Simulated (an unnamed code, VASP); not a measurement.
# Cross-check of MoWS4 between VASP and the unnamed code, part 2 of 2

One calculation is typed for both programs; each brings its own data sets. How far apart do they land? Of the first pair: The structure shown is the start of the unnamed-code relaxation below; VASP solves that cell, so the two are compared at the walk's first step.

VASP 6.6.1 and the unnamed code.

So far: The structure; the unnamed code: relaxation, PBE with D3(BJ); VASP: single point, PBE with D3(BJ), start cell, pair 1.

### Step 3. VASP: single point, PBE with D3(BJ), start cell, pair 1 (continued)

Level of this step: PBE with D3(BJ), no spin polarisation; plane waves and PAW (Mo_sv, S, W) (VASP).

Numbers of over 12 decimals in the logs are rounded to 6 here.

From OUTCAR (step 3):

```text
ion  position               nearest neighbor table
   1  0.333  0.667  0.433-   2 2.42   3 2.42   2 2.42   3 2.42   2 2.42   3 2.42
   2  0.667  0.333  0.467-   1 2.42   1 2.42   1 2.42
   3  0.667  0.333  0.399-   1 2.42   1 2.42   1 2.42
   4  0.667  0.333  0.601-   6 2.42   6 2.42   6 2.42
   5  0.667  0.333  0.533-   6 2.42   6 2.42   6 2.42
   6  0.000  0.000  0.567-   4 2.42   5 2.42   4 2.42   5 2.42   4 2.42   5 2.42

  LATTYP: Found a hexagonal cell.
 ALAT       =     3.1850000000
 C/A-ratio  =    14.3799058085

 Subroutine GETGRP returns: Found  6 space group operations
 (whereof  6 operations were pure point group operations)

The static configuration has the point symmetry C_3v.

 Found     12 irreducible k-points:

   k-points           NKPTS =     12   k-points in BZ     NKDIM =     12   number of bands    NBANDS=     28

   dimension x,y,z NGX =    24 NGY =   24 NGZ =  350
   dimension x,y,z NGXF=    48 NGYF=   48 NGZF=  700

   ENCUT  =  520.0 eV  38.22 Ry    6.18 a.u.   5.92  5.92 85.16*2*pi/ulx,y,z

   NELECT =      44.0000    total number of electrons

 k-points in reciprocal lattice and weights: Automatic mesh
   0.00000000  0.00000000  0.00000000       0.012
   0.11111111 -0.00000000  0.00000000       0.074
   0.22222222  0.00000000  0.00000000       0.074
   0.33333333  0.00000000  0.00000000       0.074
   0.44444444  0.00000000  0.00000000       0.074
   0.11111111  0.11111111  0.00000000       0.074
   0.22222222  0.11111111  0.00000000       0.148
   0.33333333  0.11111111  0.00000000       0.148
   0.44444444  0.11111111  0.00000000       0.074
   0.22222222  0.22222222  0.00000000       0.074
   0.33333333  0.22222222  0.00000000       0.148
   0.33333333  0.33333333  0.00000000       0.025

 dipolmoment           0.000000      0.000000     -0.002512 electrons x Angstroem

 average (electrostatic) potential at core
       1 -84.2932       2 -93.9605       3 -93.9511       4 -93.9645       5 -93.9764
       6 -48.2548

 E-fermi :  -1.4822

 k-point     1 :       0.0000    0.0000    0.0000
  band No.  band energies     occupation
    ...
     18      -4.1199      2.00000
     19      -4.1199      2.00000
     20      -3.9319      2.00000
     21      -2.8774      2.00000
     22      -1.9710      2.00000
     23       0.0330      0.00000
     24       0.0330      0.00000
     25       0.2413      0.00000
     26       0.2413      0.00000
     27       0.3914      0.00000
    ...

 k-point     2 :       0.1111   -0.0000    0.0000
  band No.  band energies     occupation
    ...
     18      -4.4095      2.00000
     19      -4.1294      2.00000
     20      -3.5079      2.00000
     21      -2.9349      2.00000
     22      -2.1994      2.00000
     23      -0.2402      0.00000
     24      -0.1128      0.00000
     25       0.0554      0.00000
     26       0.1824      0.00000
     27       0.2956      0.00000
    ...

 k-point     3 :       0.2222    0.0000    0.0000
  band No.  band energies     occupation
    ...
     18      -4.5653      2.00000
     19      -4.4033      2.00000
     20      -3.6476      2.00000
     21      -3.3248      2.00000
     22      -2.9460      2.00000
     23      -0.6387      0.00000
     24      -0.2900      0.00000
     25      -0.1273      0.00000
     26       0.0580      0.00000
     27       0.1886      0.00000
    ...

 Edisp (eV)   -2.17330

  Total      -2.42969    -2.42969     0.35069    -0.00000     0.00000     0.00000
  in kB      -9.67490    -9.67491     1.39644    -0.00000     0.00000     0.00000
  external pressure =       -5.98 kB  Pullay stress =        0.00 kB

  energy-cutoff  :      520.00
  volume of cell :      402.36
      direct lattice vectors                 reciprocal lattice vectors
     3.185000000  0.000000000  0.000000000     0.313971743  0.181271664  0.000000000
    -1.592500000  2.758291000  0.000000000     0.000000000  0.362543328  0.000000000
     0.000000000  0.000000000 45.800000000     0.000000000  0.000000000  0.021834061

 POSITION                                       TOTAL-FORCE (eV/Angst)
 -----------------------------------------------------------------------------------
      0.00000      1.83886     19.83000         0.000000      0.000000     -0.024196
      1.59250      0.91943     21.40000        -0.000000      0.000000     -0.733148
      1.59250      0.91943     18.26000         0.000000     -0.000000      0.254964
      1.59250      0.91943     27.54000        -0.000000      0.000000     -0.121083
      1.59250      0.91943     24.40000         0.000000     -0.000000      0.600132
      0.00000      0.00000     25.97000        -0.000000      0.000000      0.023331
 -----------------------------------------------------------------------------------
    total drift:                                0.000000      0.000082     -0.000111

  FREE ENERGIE OF THE ION-ELECTRON SYSTEM (eV)
  ---------------------------------------------------
  free  energy   TOTEN  =       -47.5216426654 eV

  energy  without entropy=      -47.5216426654  energy(sigma->0) =      -47.52164267

 vacuum level on the upper side and lower side of the slab         3.198         3.249

 total charge
# of ion       s       p       d       tot
------------------------------------------
    1        2.287   6.213   3.921  12.421
    2        1.370   2.336   0.000   3.705
    3        1.363   2.333   0.000   3.696
    4        1.359   2.356   0.000   3.715
    5        1.365   2.358   0.000   3.723
    6        0.560   0.698   4.219   5.478
--------------------------------------------------
tot          8.304  16.293   8.141  32.738

[... 3 further parts left out ...]
```

This run has no spin polarisation, so a moment on Mo and W, if there is one, isn't seen. The data set W keeps the semicore shell frozen, which is cheaper and a little less accurate.

### Step 4. Side by side

Known differences besides the potentials themselves: the unnamed code cuts the interaction across the vacuum, VASP repeats the sheet with a dipole correction (LDIPOL); the data sets hold 52 valence electrons in the unnamed code (on its default PAW (the set named soft_2) files) and 44 in VASP; the cutoff is 420 eV in the unnamed code and 520 eV in VASP. Total energies have different zeros and are not compared.

Forces (eV/Å; atoms numbered as in POSCAR):

```
atom       unnamed x, y, z          VASP x, y, z
 Mo1  0.000, 0.000, -0.024  0.000, 0.000, -0.024
  S2  0.000, 0.000, -0.720  0.000, 0.000, -0.733
  S3   0.000, 0.000, 0.244   0.000, 0.000, 0.255
  S4  0.000, 0.000, -0.057  0.000, 0.000, -0.121
  S5   0.000, 0.000, 0.536   0.000, 0.000, 0.600
  W6   0.000, 0.000, 0.021   0.000, 0.000, 0.023
```

The forces differ by 22 meV/Å r.m.s., which is 9.3 % of the r.m.s. force of 0.233 eV/Å (both taken over all components). Where the cell holds vacuum, a pressure given here is an average over it and none of the material.

### Step 5. The unnamed code: relaxation, PBE with D3(BJ)

This run makes the geometry at which the two programs are then compared.

The structure compared here is the end of the unnamed-code relaxation.

This is the run of step 2 again, met here at its other cell.

### Step 6. VASP: single point, PBE with D3(BJ), relaxed cell, pair 2

The same cell, functional, mesh and smearing now go to VASP, with its own data sets.

INCAR reads:

```
SYSTEM = MoWS4
PREC = Accurate
ENCUT = 520
EDIFF = 1E-06
NELM = 120
ISMEAR = -1
SIGMA = 0.02
LREAL = .FALSE.
ALGO = Normal
GGA = PE
IVDW = 12
NBANDS = 28
LASPH = .TRUE.
LORBIT = 11
LWAVE = .FALSE.
LCHARG = .FALSE.
ISIF = 2
LDIPOL = .TRUE.
IDIPOL = 3
DIPOL = 0.5 0.5 0.5
LVHAR = .TRUE.
GGA_COMPAT = .FALSE.
EFERMI = MIDGAP
NELMDL = -8
KPAR = 2
```

POSCAR reads:

```
MoWS4
1.0
    3.1545418407      0.0000000000      0.0000000000
   -1.5772709203      2.7319133713      0.0000000000
    0.0000000000      0.0000000000     45.8000000000
Mo S W
1 4 1
Direct
    0.3333333333      0.6666666667      0.4275390189
    0.6666666667      0.3333333333      0.4617157914
    0.6666666667      0.3333333333      0.3933228872
    0.6666666667      0.3333333333      0.6069096276
    0.6666666667      0.3333333333      0.5380515462
    0.0000000000      0.0000000000      0.5724611286
```

KPOINTS reads:

```
Automatic mesh
0
Gamma
9 9 1
0 0 0
```

PAW data sets: Mo_sv, S and W (PBE family, release 64).

Command:

```
> mpirun -np 2 vasp_std
```

The log of the run:

```text
[... set-up lines as in an earlier step ...]
 entering main loop
       N       E                     dE             d eps       ncg     rms          rms(c)
DAV:   1     0.320664513633E+03    0.32066E+03   -0.19334E+04   864   0.120E+03
DAV:   2    -0.104825046077E+02   -0.33115E+03   -0.32387E+03   988   0.250E+02
DAV:   3    -0.473909413766E+02   -0.36908E+02   -0.36627E+02   796   0.829E+01
DAV:   4    -0.484025403842E+02   -0.10116E+01   -0.10024E+01   948   0.149E+01
[...]
DAV:  28    -0.455175013182E+02   -0.10656E-05   -0.12654E-08   408   0.365E-04    0.184E-04
DAV:  29    -0.455175024043E+02   -0.10860E-05   -0.17556E-08   408   0.322E-04    0.124E-04
DAV:  30    -0.455175029225E+02   -0.51824E-06   -0.10832E-08   404   0.286E-04
   1 F= -.47640850E+02 E0= -.47640850E+02  d E =-.103110E-16
```

OUTCAR, selected parts (step 6):

```text
 Edisp (eV)   -2.12335

  Total      -0.28368    -0.28368    -0.27837    -0.00000     0.00000     0.00000
  in kB      -1.15153    -1.15153    -1.12994    -0.00000     0.00000     0.00000
  external pressure =       -1.14 kB  Pullay stress =        0.00 kB

 POSITION                                       TOTAL-FORCE (eV/Angst)
 -----------------------------------------------------------------------------------
     -0.00000      1.82128     19.58129         0.000000     -0.000000     -0.000804
      1.57727      0.91064     21.14658        -0.000000      0.000000     -0.011346
      1.57727      0.91064     18.01419        -0.000000      0.000000      0.013102
      1.57727      0.91064     27.79646        -0.000000      0.000000     -0.058705
      1.57727      0.91064     24.64276         0.000000      0.000000      0.056445
      0.00000      0.00000     26.21872        -0.000000      0.000000      0.001308
 -----------------------------------------------------------------------------------
    total drift:                               -0.000000      0.000000     -0.000213

  FREE ENERGIE OF THE ION-ELECTRON SYSTEM (eV)
  ---------------------------------------------------
  free  energy   TOTEN  =       -47.6408502691 eV

  energy  without entropy=      -47.6408502691  energy(sigma->0) =      -47.64085027

[... 1 part as in an earlier step ...]

[... 2 further parts left out ...]
[key lines of the parts left out:]
E-fermi :  -1.5695
```

### Step 7. Differences

What differs besides the data sets and the points named for the pairs above, as far as they apply: the data sets hold 52 valence electrons in the unnamed code (on its default PAW (the set named soft_2) files) and 44 in VASP. Total energies have different zeros and are not compared.

Both answers:

```
              quantity  unnamed  VASP  difference
gap on the k mesh (eV)   1.429  1.453      -0.024
```

The largest component of a force difference here is 58 meV/Å. A gap on the mesh is an upper bound, since the band edges may lie between its points; neither run holds spin-orbit coupling, which can move the band edges of a compound of W. Where the cell holds vacuum, a pressure given here is an average over it and none of the material.

### Step 8. Outcome

```json
{
 "r.m.s. force difference (single point, PBE with D3(BJ), start cell, pair 1)": "9.3 % of the r.m.s. force",
 "r.m.s. force difference (single point, PBE with D3(BJ), relaxed cell, pair 2)": "20 meV/Å"
}
```

What this shows: The r.m.s. force difference is 9.3 % of the r.m.s. force (single point, PBE with D3(BJ), start cell, pair 1), beyond the 3 % picked in this series as the mark of a large difference. The data sets hold unlike numbers of valence electrons (52 in the unnamed code and 44 in VASP), so part of the differences may come from the potentials. What causes the difference of the single point, PBE with D3(BJ), start cell, pair 1 pair stays open here. What causes the difference of the single point, PBE with D3(BJ), relaxed cell, pair 2 pair stays open here. Such differences can come from data sets, numerical settings and the points named under the comparisons, not from the functional's error against experiment.

[Lines on the potential files, build, host, timing and source positions are cut from VASP's logs without a mark.]

[Logs are printed without paths, hosts, clocks, repeated set-up lines and the standing remarks that a program may print on its own settings, such as how far it seeks lower states.]

[Hosts, paths, dates, database ids (printed as entryN), source tags and the programs' standing remarks are cut or masked in the printed files.]

[VASP runs that did not converge can be left out without a line of their own.]
